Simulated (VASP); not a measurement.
Here is the system:

```
CELL_PARAMETERS angstrom
      0.00000     2.83247     2.83247
      2.83247     0.00000     2.83247
      2.83247     2.83247     0.00000
ATOMIC_POSITIONS crystal
  Ge 0.00000 0.00000 0.00000
  Ge 0.25000 0.25000 0.25000
```

Computed with r2SCAN meta-GGA, VASP's PBE PAW potentials (set 64) (plane waves; VASP 6.6.1). Run with 480 eV cut-off, 8×8×8 Γ-centred mesh, Gaussian smearing of 0.050 eV, potentials Ge_d.

Energy and stress use the plane-wave basis of the starting cell.

### Question
The ions, cell shape and volume at an external pressure of 20.0 GPa are relaxed. Give the cell that the relaxation ends in.

### Answer

```
CELL_PARAMETERS angstrom
      0.00000     2.67021     2.67021
      2.67021     0.00000     2.67021
      2.67021     2.67021     0.00000
ATOMIC_POSITIONS crystal
  Ge 0.00000 0.00000 0.00000
  Ge 0.25000 0.25000 0.25000
```
Space group Fd-3m (227), at a tolerance of 0.03 Å.

### Question
How do energy and volume change from the first to the last step?

### Answer
The energy (σ→0) changes by +199.2 meV/atom and the volume by -16.2 %, in 5 ionic steps.

The compound is Ge in the diamond structure. This run relaxes it under an external pressure of 20 GPa, where the diamond structure is only metastable: germanium's stable phase there is metallic β-tin, which a relaxation from this start doesn't reach. Symmetry was kept, so distortions that lower it aren't found.
